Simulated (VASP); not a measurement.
These are PBE GGA, VASP's PBE PAW potentials (set 64) (plane waves; VASP) values and carry that method's errors. For the first row: Settings: 520 eV cut-off, 7×7×7 Γ-centred mesh, Gaussian smearing of 0.050 eV, potentials Al Sb.

```tsv
system	energy (eV/atom)
AlSb (zinc blende)	-4.1049
Al (fcc)	-3.7456
Sb (a7)	-4.1476
```

The references are the elements' solids at the same level; no temperature or zero-point terms are added.  Spin-orbit coupling is left out of all three rows.

Q: What is the formation energy per atom of AlSb?

A: The references average (1×(-3.7456) + 1×(-4.1476))/2 = -3.9466 eV, so the formation energy is -4.1049 − (-3.9466) = -0.158 eV/atom.
